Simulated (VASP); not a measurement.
All values below come from PBE GGA, VASP's PBE PAW potentials (set 64) (plane waves; VASP 6.6.1).

Input for VASP

POSCAR:
```
ZrN
1
    0.0000000000     2.2978447759     2.2978447759
    2.2978447759     0.0000000000     2.2978447759
    2.2978447759     2.2978447759    -0.0000000000
Zr N
1 1
Direct
 -0.0435190406  -0.0435190406   0.0435190406
  0.5000000000   0.5000000000   0.5000000000
```

### INCAR
```
# general
SYSTEM =ZrN
PREC   =Accurate
ENCUT  =600
LREAL  =F
LASPH  =T

# electronic loop
EDIFF  =1E-7
NELM   =100
ALGO   =Normal
LMAXMIX=4

# smearing
ISMEAR =1
SIGMA  =0.1

# functional
GGA    =PE

# ions
ISIF   =2

# output
LWAVE  =F
LCHARG =F
```

**KPOINTS**
```
K-points
0
G
12 12 12
0 0 0
```

POTCAR, in this order: Zr_sv N (PBE.64 set). Program: vasp_std.

**Question.** What does the run give for the energy per atom (σ→0), pressure, largest force, band gap (on the k-mesh)?

**Answer.** 
```yaml
energy per atom (σ→0): -10.085 eV/atom
band gap (on the k-mesh): none (metal, semimetal or under 0.01 eV)
pressure: 4.57 GPa
largest_force: 2.136 eV/Å
```

File OSZICAR:
```
...
DAV:   8    -0.201781340824E+02    0.12048E-01   -0.22010E-01  4636   0.451E+00    0.128E+00
DAV:   9    -0.201695607194E+02    0.85734E-02   -0.63204E-02  5132   0.174E+00    0.487E-01
DAV:  10    -0.201693760321E+02    0.18469E-03   -0.36790E-03  4532   0.738E-01    0.215E-01
DAV:  11    -0.201693544601E+02    0.21572E-04   -0.39506E-04  4784   0.203E-01    0.301E-02
DAV:  12    -0.201693510001E+02    0.34600E-05   -0.84586E-06  4912   0.336E-02    0.879E-03
DAV:  13    -0.201693508569E+02    0.14316E-06   -0.32884E-07  4564   0.632E-03    0.269E-03
DAV:  14    -0.201693507582E+02    0.98701E-07   -0.62985E-08  2768   0.253E-03
   1 F= -.20169351E+02 E0= -.20169285E+02  d E =-.196606E-03
```

The compound is ZrN in the rock salt structure. This cell was strained or had an atom moved on purpose. The electron count is odd and the run is not spin-polarised, which forces a metal.
